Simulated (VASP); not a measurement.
# Ge2Sb2Te5: the band gap up a ladder of functionals, part 3 of 5

Aim: the band gap of Ge2Sb2Te5 at many levels of theory on one cell, with the cost of each. LASPH is on for some levels and off for others; the table marks which. The start is a computed cell from the Materials Project.

VASP 6.6.1, plane waves and PAW; the level of theory is named at each step.

Still holding for the runs below: Spin-orbit coupling is off here; with elements this heavy it splits and shifts levels by tenths of an eV or more.

So far, least gap on mesh and path (eV): step 2 (bands, level LDA, k 4×4×1) 0.207; step 3 (bands, level PBEsol, k 4×4×1) 0.213; step 4 (bands, level PBE, k 4×4×1) 0.228.

## Step 5: Bands with r2SCAN, k 4×4×1

This step: r2SCAN; plane waves and PAW (Ge_d, Sb, Te) (VASP 6.6.1).

r2SCAN adds the kinetic-energy density, costs more than a GGA and is run with LASPH.

Contents of INCAR:

```
SYSTEM = Ge2Sb2Te5
PREC = Accurate
ENCUT = 410
EDIFF = 1E-06
NELM = 100
ISMEAR = 0
SIGMA = 0.02
LREAL = .FALSE.
ALGO = Normal
METAGGA = R2SCAN
LASPH = .TRUE.
NBANDS = 56
LORBIT = 11
LWAVE = .FALSE.
LCHARG = .FALSE.
KPAR = 2
NCORE = 4
```

Contents of POSCAR:

```
Ge2Sb2Te5
1.0
    4.2940644248      0.0000000000      0.0000000000
   -2.1470322124      3.7187688774      0.0000000000
    0.0000000000      0.0000000000     17.1013460000
Ge Sb Te
2 2 5
Direct
    0.3333333300      0.6666666700      0.8971050000
    0.6666666700      0.3333333300      0.1028950000
    0.0000000000      0.0000000000      0.6799320000
    0.0000000000      0.0000000000      0.3200680000
    0.0000000000      0.0000000000      0.0000000000
    0.6666666700      0.3333333300      0.7984580000
    0.3333333300      0.6666666700      0.2015420000
    0.3333333300      0.6666666700      0.5801080000
    0.6666666700      0.3333333300      0.4198920000
```

Contents of KPOINTS:

```
Automatic mesh
0
Gamma
4 4 1
0 0 0
```

Contents of KPOINTS_OPT:

```
Line mode
12
Line-mode
Reciprocal
  0.00000000   0.00000000   0.00000000 GAMMA
  0.50000000   0.00000000   0.00000000 M

  0.50000000   0.00000000   0.00000000 M
  0.33333333   0.33333333   0.00000000 K

  0.33333333   0.33333333   0.00000000 K
  0.00000000   0.00000000   0.00000000 GAMMA

  0.00000000   0.00000000   0.00000000 GAMMA
  0.00000000   0.00000000   0.50000000 A

  0.00000000   0.00000000   0.50000000 A
  0.50000000   0.00000000   0.50000000 L

  0.50000000   0.00000000   0.50000000 L
  0.33333333   0.33333333   0.50000000 H

  0.33333333   0.33333333   0.50000000 H
  0.00000000   0.00000000   0.50000000 A

  0.50000000   0.00000000   0.50000000 L
  0.50000000   0.00000000   0.00000000 M

  0.33333333   0.33333333   0.00000000 K
  0.33333333   0.33333333   0.50000000 H
```

PAW data sets: Ge_d, Sb and Te (PBE family, release 64).

Started as:

```console
> mpirun -np 8 vasp_std
```

Output:

```text
[banner, memory and clock lines left out]
running    8 mpi-ranks, on    1 nodes
[...]
[... a notice as in an earlier step ...]

 LDA part: xc-table for (None), standard interpolation
 POSCAR, INCAR and KPOINTS ok, starting setup
[...]
entering main loop
       N       E                     dE             d eps       ncg     rms          rms(c)
DAV:   1     0.362009382995E+03    0.36201E+03   -0.23772E+04   592   0.146E+03
DAV:   2    -0.126750393633E+03   -0.48876E+03   -0.45695E+03   472   0.504E+02
DAV:   3    -0.211044272834E+03   -0.84294E+02   -0.82158E+02   536   0.118E+02
DAV:   4    -0.216046813538E+03   -0.50025E+01   -0.49753E+01   520   0.359E+01
[...]
DAV:  18    -0.206939429393E+03    0.21144E-05   -0.16593E-06   424   0.655E-03    0.432E-02
DAV:  19    -0.206939427390E+03    0.20026E-05   -0.13442E-06   336   0.434E-03    0.165E-02
DAV:  20    -0.206939427102E+03    0.28775E-06   -0.27244E-07   296   0.211E-03
   1 F= -.20693943E+03 E0= -.20693943E+03  d E =-.130580E-11
 Start KPOINTS_OPT (optional k-point list driver)
k-point batch [1-4\108]
       N       E                     dE             ncg
DAV:   1     0.100244221940E+04    0.50305E+03      584
DAV:   2    -0.995338103151E+03   -0.19978E+04      480
DAV:   3    -0.135481984826E+04   -0.35948E+03      536
DAV:   4    -0.137694388078E+04   -0.22124E+02      528
DAV:   5    -0.137753886421E+04   -0.59498E+00      576
DAV:   6    -0.137756298155E+04   -0.24117E-01      592
DAV:   7    -0.137756364109E+04   -0.65953E-03      592
DAV:   8    -0.137756366488E+04   -0.23793E-04      568
DAV:   9    -0.137756366577E+04   -0.88739E-06      424
[...]
k-point batch [105-108\108]
       N       E                     dE             ncg
DAV:   1     0.761051299279E+03   -0.66444E+04      592
DAV:   2    -0.121555687447E+04   -0.19766E+04      496
DAV:   3    -0.154615020728E+04   -0.33059E+03      552
DAV:   4    -0.156494459319E+04   -0.18794E+02      536
[...]
DAV:   8    -0.156550607413E+04   -0.24002E-04      560
DAV:   9    -0.156550607536E+04   -0.12233E-05      440
DAV:  10    -0.156550607543E+04   -0.69843E-07      328
```

Run time: 3 min. Hardware: 8 MPI ranks of Intel Xeon Platinum 8488C (Sapphire Rapids), shared host; peak memory 1.7 GiB.

From OUTCAR (step 5):

```text
  Total       -1.0903556     -1.0903556     -1.7305799     -0.0000000      0.0000000      0.0000000
  in kB       -6.3970644     -6.3970644    -10.1532297     -0.0000000      0.0000000      0.0000000
  external PRESSURE =      -7.6491195 kB  Pullay stress =       0.0000000 kB

 POSITION                                       TOTAL-FORCE (eV/Angst)
 -----------------------------------------------------------------------------------
     -0.00000      2.47918     15.34170        -0.000000      0.000000      0.031479
      2.14703      1.23959      1.75964        -0.000000      0.000000     -0.031479
      0.00000      0.00000     11.62775        -0.000000      0.000000     -0.117865
      0.00000      0.00000      5.47359        -0.000000     -0.000000      0.117865
      0.00000      0.00000      0.00000        -0.000000      0.000000     -0.000000
      2.14703      1.23959     13.65471        -0.000000     -0.000000      0.132676
     -0.00000      2.47918      3.44664         0.000000      0.000000     -0.132676
     -0.00000      2.47918      9.92063        -0.000000      0.000000      0.392804
      2.14703      1.23959      7.18072         0.000000      0.000000     -0.392804
 -----------------------------------------------------------------------------------
    total drift:                                0.000000      0.000000      0.000000

  FREE ENERGIE OF THE ION-ELECTRON SYSTEM (eV)
  ---------------------------------------------------
  free  energy   TOTEN  =      -206.9394271024 eV

  energy  without entropy=     -206.9394271024  energy(sigma->0) =     -206.93942710

[... 2 parts as in an earlier step ...]

[... 1 further part left out ...]
[key lines of the parts left out:]
E-fermi :   6.3101
```

Electronic bands along the path, in eV, zero at the valence-band top; v1 is the highest filled band, c1 the lowest empty one:

```csv
point,v4,v3,v2,v1,c1,c2,c3,c4
Γ,-1.47,-1.14,-0.85,0.00,0.21,0.21,0.47,0.88
0.55 of the way,-1.75,-1.43,-0.91,-0.63,0.70,0.94,1.15,1.59
M,-1.81,-1.74,-1.40,-0.84,0.48,0.99,1.06,1.27
0.55 of the way,-1.92,-1.51,-1.26,-0.92,0.62,1.23,1.31,1.70
K,-2.46,-0.90,-0.90,-0.78,0.74,0.74,0.98,2.75
0.45 of the way,-1.78,-1.30,-0.71,-0.69,0.68,0.91,1.03,1.71
Γ,-1.47,-1.14,-0.85,0.00,0.21,0.21,0.47,0.88
0.45 of the way,-1.50,-1.28,-0.76,-0.06,0.27,0.27,0.55,0.76
A,-1.56,-1.51,-0.67,-0.12,0.44,0.44,0.53,0.53
0.55 of the way,-1.54,-1.38,-1.21,-0.41,0.78,0.79,1.16,1.34
L,-2.19,-1.98,-1.50,-0.59,0.43,0.52,1.63,1.72
0.55 of the way,-2.49,-1.67,-0.83,-0.82,0.64,0.90,1.67,1.72
H,-1.85,-1.46,-1.46,-1.40,1.56,1.56,1.79,1.81
0.45 of the way,-1.61,-1.29,-1.07,-0.80,1.00,1.12,1.30,1.35
A,-1.56,-1.51,-0.67,-0.12,0.44,0.44,0.53,0.53
jump to L,-2.19,-1.98,-1.50,-0.59,0.43,0.52,1.63,1.72
0.45 of the way,-2.12,-1.59,-1.59,-0.75,0.62,0.66,1.02,1.65
M,-1.81,-1.74,-1.40,-0.84,0.48,0.99,1.06,1.27
jump to K,-2.46,-0.90,-0.90,-0.78,0.74,0.74,0.98,2.75
0.55 of the way,-2.16,-1.20,-1.20,-1.08,1.10,1.10,1.31,2.30
H,-1.85,-1.46,-1.46,-1.40,1.56,1.56,1.79,1.81
```

Of the projections kept (Ge, Sb, Te), the largest for each band there; the rest of the weight can lie on other orbitals:

```csv
point,v4,v3,v2,v1,c1,c2,c3,c4
Γ,Te 0.94,Te 0.58,Te 0.55,Te 0.70,Ge 0.38,Ge 0.38,Te 0.40,Te 0.45
M,Te 0.88,Te 0.94,Te 0.62,Te 0.62,Sb 0.36,Ge 0.44,Te 0.53,Te 0.46
K,Te 0.63,Te 0.81,Te 0.81,Te 0.80,Ge 0.35,Ge 0.35,Sb 0.40,Te 0.54
Γ,Te 0.94,Te 0.58,Te 0.55,Te 0.70,Ge 0.38,Ge 0.38,Te 0.40,Te 0.45
A,Te 0.93,Te 0.65,Te 0.53,Te 0.66,Ge 0.47,Ge 0.47,Sb 0.52,Sb 0.52
L,Te 0.55,Te 0.78,Te 0.95,Te 0.68,Sb 0.34,Ge 0.37,Te 0.50,Te 0.63
```

The gap is 0.21 eV, direct at Γ. Against LDA that is +0.01 eV; this run took 2.5 times the core time.

## Step 6: Bands with TB-mBJ, k 4×4×1

This step: TB-mBJ; plane waves and PAW (Ge_d, Sb, Te) (VASP 6.6.1).

TB-mBJ is a local potential fitted to gaps: it costs far less than a hybrid but gives no energy.

INCAR, as its differences from that of step 5:

```diff
@@ -4,3 +4,3 @@
 EDIFF = 1E-06
-NELM = 100
+NELM = 150
 ISMEAR = 0
@@ -9,3 +9,3 @@
 ALGO = Normal
-METAGGA = R2SCAN
+METAGGA = MBJ
 LASPH = .TRUE.
```

POSCAR is that of step 5.

KPOINTS is that of step 5.

KPOINTS_OPT is that of step 5.

Started as:

```console
> mpirun -np 8 vasp_std
```

Output:

```text
[... set-up lines as in an earlier step ...]
 entering main loop
       N       E                     dE             d eps       ncg     rms          rms(c)
DAV:   1     0.299368251159E+04    0.29937E+04   -0.22957E+04   592   0.140E+03
DAV:   2     0.253462964228E+04   -0.45905E+03   -0.42808E+03   464   0.486E+02
DAV:   3     0.245491870118E+04   -0.79711E+02   -0.77659E+02   528   0.114E+02
DAV:   4     0.245039281408E+04   -0.45259E+01   -0.45018E+01   536   0.331E+01
[...]
DAV:  40     0.245702242900E+04   -0.20868E-05   -0.34079E-10   272   0.783E-05    0.374E-05
DAV:  41     0.245702243210E+04    0.31074E-05   -0.20809E-10   272   0.580E-05    0.195E-05
DAV:  42     0.245702243155E+04   -0.55397E-06   -0.84187E-11   272   0.281E-05
   1 F= 0.24570224E+04 E0= 0.24570224E+04  d E =-.944364E-21
 Start KPOINTS_OPT (optional k-point list driver)
k-point batch [1-4\108]
       N       E                     dE             ncg
DAV:   1     0.979794078977E+03    0.48040E+03      584
DAV:   2    -0.961036842471E+03   -0.19408E+04      480
DAV:   3    -0.130842119147E+04   -0.34738E+03      536
DAV:   4    -0.132942652536E+04   -0.21005E+02      528
DAV:   5    -0.132999523793E+04   -0.56871E+00      560
DAV:   6    -0.133001815190E+04   -0.22914E-01      608
DAV:   7    -0.133001859695E+04   -0.44505E-03      584
DAV:   8    -0.133001862051E+04   -0.23554E-04      592
DAV:   9    -0.133001862145E+04   -0.94889E-06      464
[...]
k-point batch [105-108\108]
       N       E                     dE             ncg
DAV:   1     0.761330047853E+03   -0.66441E+04      584
DAV:   2    -0.116511282661E+04   -0.19264E+04      504
DAV:   3    -0.148686224859E+04   -0.32175E+03      552
DAV:   4    -0.150522098547E+04   -0.18359E+02      544
[...]
DAV:   8    -0.150575648403E+04   -0.32771E-04      616
DAV:   9    -0.150575648522E+04   -0.11872E-05      408
DAV:  10    -0.150575648528E+04   -0.60151E-07      328
```

The job ended after 97 s (8 MPI ranks; peak memory 1.6 GiB; 13 min of CPU time).

OUTCAR, selected parts (step 6):

```text
  Total      -49.7412311    -49.7412311    -51.5333369      0.0000000      0.0000000      0.0000000
  in kB     -291.8294218   -291.8294218   -302.3436209      0.0000000      0.0000000      0.0000000
  external PRESSURE =    -295.3341548 kB  Pullay stress =       0.0000000 kB

 POSITION                                       TOTAL-FORCE (eV/Angst)
 -----------------------------------------------------------------------------------
     -0.00000      2.47918     15.34170        -0.000000      0.000000     -0.022811
      2.14703      1.23959      1.75964         0.000000     -0.000000      0.022811
      0.00000      0.00000     11.62775         0.000000      0.000000      0.843831
      0.00000      0.00000      5.47359         0.000000     -0.000000     -0.843831
      0.00000      0.00000      0.00000         0.000000      0.000000      0.000000
      2.14703      1.23959     13.65471         0.000000      0.000000      0.186852
     -0.00000      2.47918      3.44664        -0.000000     -0.000000     -0.186852
     -0.00000      2.47918      9.92063        -0.000000      0.000000     -0.248476
      2.14703      1.23959      7.18072        -0.000000     -0.000000      0.248476
 -----------------------------------------------------------------------------------
    total drift:                                0.000000      0.000000      0.000000

  FREE ENERGIE OF THE ION-ELECTRON SYSTEM (eV)
  ---------------------------------------------------
  free  energy   TOTEN  =      2457.0224315496 eV

  energy  without entropy=     2457.0224315496  energy(sigma->0) =     2457.02243155

[... 2 parts as in an earlier step ...]

[... 1 further part left out ...]
[key lines of the parts left out:]
E-fermi :   6.3410
```

This functional is a potential without an energy, so its energies, forces and stress mean nothing and are not read.

The electronic bands at the labelled points (eV, zero at the valence-band top; v1 is the highest filled band, c1 the lowest empty one):

```csv
point,v4,v3,v2,v1,c1,c2,c3,c4
Γ,-1.44,-1.08,-0.79,0.00,0.31,0.31,0.54,0.92
0.55 of the way,-1.67,-1.39,-0.85,-0.57,0.76,0.96,1.17,1.59
M,-1.75,-1.68,-1.31,-0.77,0.56,1.04,1.10,1.27
0.55 of the way,-1.81,-1.45,-1.20,-0.86,0.69,1.24,1.34,1.70
K,-2.31,-0.88,-0.88,-0.78,0.81,0.81,1.03,2.66
0.45 of the way,-1.68,-1.27,-0.71,-0.63,0.74,0.97,1.05,1.69
Γ,-1.44,-1.08,-0.79,0.00,0.31,0.31,0.54,0.92
0.45 of the way,-1.47,-1.22,-0.70,-0.05,0.37,0.37,0.61,0.81
A,-1.51,-1.45,-0.61,-0.12,0.53,0.54,0.58,0.58
0.55 of the way,-1.43,-1.35,-1.16,-0.39,0.85,0.86,1.21,1.34
L,-2.05,-1.88,-1.47,-0.54,0.50,0.60,1.63,1.72
0.55 of the way,-2.36,-1.57,-0.80,-0.80,0.71,0.96,1.67,1.69
H,-1.74,-1.38,-1.37,-1.34,1.58,1.58,1.75,1.77
0.45 of the way,-1.54,-1.22,-1.03,-0.76,1.04,1.17,1.32,1.38
A,-1.51,-1.45,-0.61,-0.12,0.53,0.54,0.58,0.58
jump to L,-2.05,-1.88,-1.47,-0.54,0.50,0.60,1.63,1.72
0.45 of the way,-2.02,-1.55,-1.50,-0.68,0.68,0.73,1.05,1.65
M,-1.75,-1.68,-1.31,-0.77,0.56,1.04,1.10,1.27
jump to K,-2.31,-0.88,-0.88,-0.78,0.81,0.81,1.03,2.66
0.55 of the way,-2.03,-1.14,-1.14,-1.04,1.13,1.13,1.33,2.25
H,-1.74,-1.38,-1.37,-1.34,1.58,1.58,1.75,1.77
```

Of the projections kept (Ge, Sb, Te), the largest for each band there; the rest of the weight can lie on other orbitals:

```csv
point,v4,v3,v2,v1,c1,c2,c3,c4
Γ,Te 0.95,Te 0.59,Te 0.57,Te 0.70,Sb 0.39,Sb 0.39,Te 0.40,Sb 0.44
M,Te 0.89,Te 0.94,Te 0.64,Te 0.62,Sb 0.36,Ge 0.42,Te 0.53,Sb 0.46
K,Te 0.65,Te 0.82,Te 0.82,Te 0.80,Sb 0.35,Sb 0.35,Sb 0.40,Te 0.55
Γ,Te 0.95,Te 0.59,Te 0.57,Te 0.70,Sb 0.39,Sb 0.39,Te 0.40,Sb 0.44
A,Te 0.93,Te 0.67,Te 0.54,Te 0.68,Ge 0.44,Ge 0.44,Sb 0.52,Sb 0.52
L,Te 0.56,Te 0.78,Te 0.95,Te 0.68,Sb 0.35,Ge 0.35,Te 0.50,Te 0.62
```

The gap is 0.31 eV, direct at Γ. Against LDA that is +0.10 eV; this run took 1.3 times the core time.

## Step 7: Bands with BLYP, k 4×4×1

This step: BLYP; plane waves and PAW (Ge_d, Sb, Te) (VASP 6.6.1).

BLYP comes from molecular chemistry and underbinds dense solids.

INCAR, as its differences from that of step 6:

```diff
@@ -4,3 +4,3 @@
 EDIFF = 1E-06
-NELM = 150
+NELM = 100
 ISMEAR = 0
@@ -9,4 +9,7 @@
 ALGO = Normal
-METAGGA = MBJ
-LASPH = .TRUE.
+GGA = B5
+ALDAX = 1
+AGGAX = 1
+AGGAC = 1
+ALDAC = 0
 NBANDS = 56
```

POSCAR is that of step 6.

KPOINTS is that of step 6.

KPOINTS_OPT is that of step 6.

Started as:

```console
> mpirun -np 8 vasp_std
```

Output:

```text
[banner, memory and clock lines left out]
running    8 mpi-ranks, on    1 nodes
[...]
[... a notice as in an earlier step ...]

 LDA part: xc-table for (Slater(with rela. corr.)+VWN5), standard interpolation
 POSCAR, INCAR and KPOINTS ok, starting setup
[...]
entering main loop
       N       E                     dE             d eps       ncg     rms          rms(c)
DAV:   1     0.541961247770E+03    0.54196E+03   -0.23065E+04   592   0.142E+03
DAV:   2     0.607669182434E+02   -0.48119E+03   -0.44999E+03   480   0.489E+02
DAV:   3    -0.228951520327E+02   -0.83662E+02   -0.81573E+02   544   0.116E+02
DAV:   4    -0.279723251235E+02   -0.50772E+01   -0.50500E+01   520   0.358E+01
[...]
DAV:  15    -0.278775073839E+02    0.70614E-05   -0.28478E-05   472   0.164E-02    0.196E-02
DAV:  16    -0.278775086319E+02   -0.12480E-05   -0.25672E-06   464   0.522E-03    0.205E-02
DAV:  17    -0.278775086430E+02   -0.11153E-07   -0.80055E-08   304   0.148E-03
   1 F= -.27877509E+02 E0= -.27877509E+02  d E =-.117187E-14
 Start KPOINTS_OPT (optional k-point list driver)
k-point batch [1-4\108]
       N       E                     dE             ncg
DAV:   1     0.117846755440E+04    0.67908E+03      584
DAV:   2    -0.749664632774E+03   -0.19281E+04      472
DAV:   3    -0.110523607326E+04   -0.35557E+03      544
DAV:   4    -0.112738708716E+04   -0.22151E+02      528
DAV:   5    -0.112803608294E+04   -0.64900E+00      560
DAV:   6    -0.112806721448E+04   -0.31132E-01      592
DAV:   7    -0.112806774569E+04   -0.53120E-03      600
DAV:   8    -0.112806777472E+04   -0.29031E-04      576
DAV:   9    -0.112806777558E+04   -0.86302E-06      416
[...]
k-point batch [105-108\108]
       N       E                     dE             ncg
DAV:   1     0.958695199591E+03   -0.64468E+04      584
DAV:   2    -0.955615989806E+03   -0.19143E+04      496
DAV:   3    -0.128421408851E+04   -0.32860E+03      536
DAV:   4    -0.130346637710E+04   -0.19252E+02      560
DAV:   5    -0.130406064653E+04   -0.59427E+00      496
DAV:   6    -0.130409016309E+04   -0.29517E-01      584
DAV:   7    -0.130409169464E+04   -0.15316E-02      592
DAV:   8    -0.130409171263E+04   -0.17981E-04      592
DAV:   9    -0.130409171333E+04   -0.70073E-06      392
```

Elapsed: 71 s, on 8 MPI ranks; peak memory 1.5 GiB.

Parts of OUTCAR (step 7):

```text
  Total        7.5727496      7.5727496      6.6581132      0.0000000      0.0000000      0.0000000
  in kB       44.4289593     44.4289593     39.0628315      0.0000000      0.0000000      0.0000000
  external PRESSURE =      42.6402500 kB  Pullay stress =       0.0000000 kB

 POSITION                                       TOTAL-FORCE (eV/Angst)
 -----------------------------------------------------------------------------------
     -0.00000      2.47918     15.34170        -0.000000      0.000000      0.042190
      2.14703      1.23959      1.75964         0.000000      0.000000     -0.042190
      0.00000      0.00000     11.62775        -0.000000      0.000000     -0.052566
      0.00000      0.00000      5.47359         0.000000      0.000000      0.052566
      0.00000      0.00000      0.00000        -0.000000      0.000000     -0.000000
      2.14703      1.23959     13.65471        -0.000000     -0.000000      0.107112
     -0.00000      2.47918      3.44664        -0.000000      0.000000     -0.107112
     -0.00000      2.47918      9.92063        -0.000000      0.000000      0.020247
      2.14703      1.23959      7.18072        -0.000000      0.000000     -0.020247
 -----------------------------------------------------------------------------------
    total drift:                                0.000000      0.000000      0.000000

  FREE ENERGIE OF THE ION-ELECTRON SYSTEM (eV)
  ---------------------------------------------------
  free  energy   TOTEN  =       -27.8775086430 eV

  energy  without entropy=      -27.8775086430  energy(sigma->0) =      -27.87750864

[... 2 parts as in an earlier step ...]

[... 1 further part left out ...]
[key lines of the parts left out:]
E-fermi :   6.7744
```

At this level the cell is under a pressure of 4.3 GPa, so at these settings it is away from equilibrium.

Electronic bands along the path, in eV, zero at the valence-band top; v1 is the highest filled band, c1 the lowest empty one:

```csv
point,v4,v3,v2,v1,c1,c2,c3,c4
Γ,-1.26,-1.15,-0.85,0.00,0.27,0.27,0.39,0.90
0.55 of the way,-1.59,-1.22,-0.84,-0.58,0.72,0.85,1.08,1.55
M,-1.61,-1.52,-1.28,-0.82,0.49,1.01,1.02,1.25
0.55 of the way,-1.72,-1.37,-1.14,-0.83,0.61,1.16,1.28,1.62
K,-2.29,-0.79,-0.79,-0.68,0.71,0.71,0.94,2.61
0.45 of the way,-1.63,-1.12,-0.63,-0.61,0.64,0.89,0.95,1.64
Γ,-1.26,-1.15,-0.85,0.00,0.27,0.27,0.39,0.90
0.45 of the way,-1.28,-1.26,-0.78,-0.06,0.32,0.32,0.48,0.78
A,-1.34,-1.34,-0.71,-0.12,0.49,0.49,0.56,0.56
0.55 of the way,-1.41,-1.18,-1.08,-0.41,0.73,0.81,1.13,1.32
L,-2.06,-1.79,-1.29,-0.55,0.39,0.55,1.56,1.66
0.55 of the way,-2.25,-1.55,-0.72,-0.72,0.62,0.86,1.60,1.65
H,-1.71,-1.35,-1.35,-1.26,1.52,1.52,1.69,1.69
0.45 of the way,-1.40,-1.15,-0.96,-0.76,0.97,1.09,1.25,1.29
A,-1.34,-1.34,-0.71,-0.12,0.49,0.49,0.56,0.56
jump to L,-2.06,-1.79,-1.29,-0.55,0.39,0.55,1.56,1.66
0.45 of the way,-1.93,-1.44,-1.37,-0.72,0.59,0.69,0.97,1.58
M,-1.61,-1.52,-1.28,-0.82,0.49,1.01,1.02,1.25
jump to K,-2.29,-0.79,-0.79,-0.68,0.71,0.71,0.94,2.61
0.55 of the way,-2.00,-1.08,-1.08,-0.96,1.05,1.05,1.26,2.18
H,-1.71,-1.35,-1.35,-1.26,1.52,1.52,1.69,1.69
```

Of the projections kept (Ge, Sb, Te), the largest for each band there; the rest of the weight can lie on other orbitals:

```csv
point,v4,v3,v2,v1,c1,c2,c3,c4
Γ,Te 0.95,Te 0.59,Te 0.56,Te 0.71,Sb 0.37,Sb 0.37,Te 0.38,Te 0.45
M,Te 0.87,Te 0.94,Te 0.63,Te 0.65,Sb 0.36,Ge 0.43,Te 0.53,Sb 0.46
K,Te 0.64,Te 0.83,Te 0.83,Te 0.81,Ge 0.35,Ge 0.35,Sb 0.40,Te 0.54
Γ,Te 0.95,Te 0.59,Te 0.56,Te 0.71,Sb 0.37,Sb 0.37,Te 0.38,Te 0.45
A,Te 0.93,Te 0.93,Te 0.54,Te 0.66,Ge 0.46,Ge 0.46,Sb 0.52,Sb 0.52
L,Te 0.56,Te 0.78,Te 0.95,Te 0.70,Sb 0.34,Ge 0.37,Te 0.49,Te 0.63
```

The gap is 0.24 eV, indirect, from Γ to a point between the labelled ones. The direct gap lies only 0.022 eV higher. Against LDA that is +0.04 eV; the cost is about the same.

[end of part 3 of 5]

[Lines on the potential files, build, host, timing and source positions are cut from VASP's logs without a mark.]

[Logs are printed without paths, hosts, clocks, repeated set-up lines and the standing remarks that a program may print on its own settings, such as how far it seeks lower states.]

[Hosts, paths, dates, database ids (printed as entryN), source tags and the programs' standing remarks are cut or masked in the printed files.]

[A measured line is paired with the nearest computed mode of its activity, which favours agreement.]

[In band tables of VASP the shares of atoms and orbitals are scaled to a sum of 1 inside the atoms' spheres.]
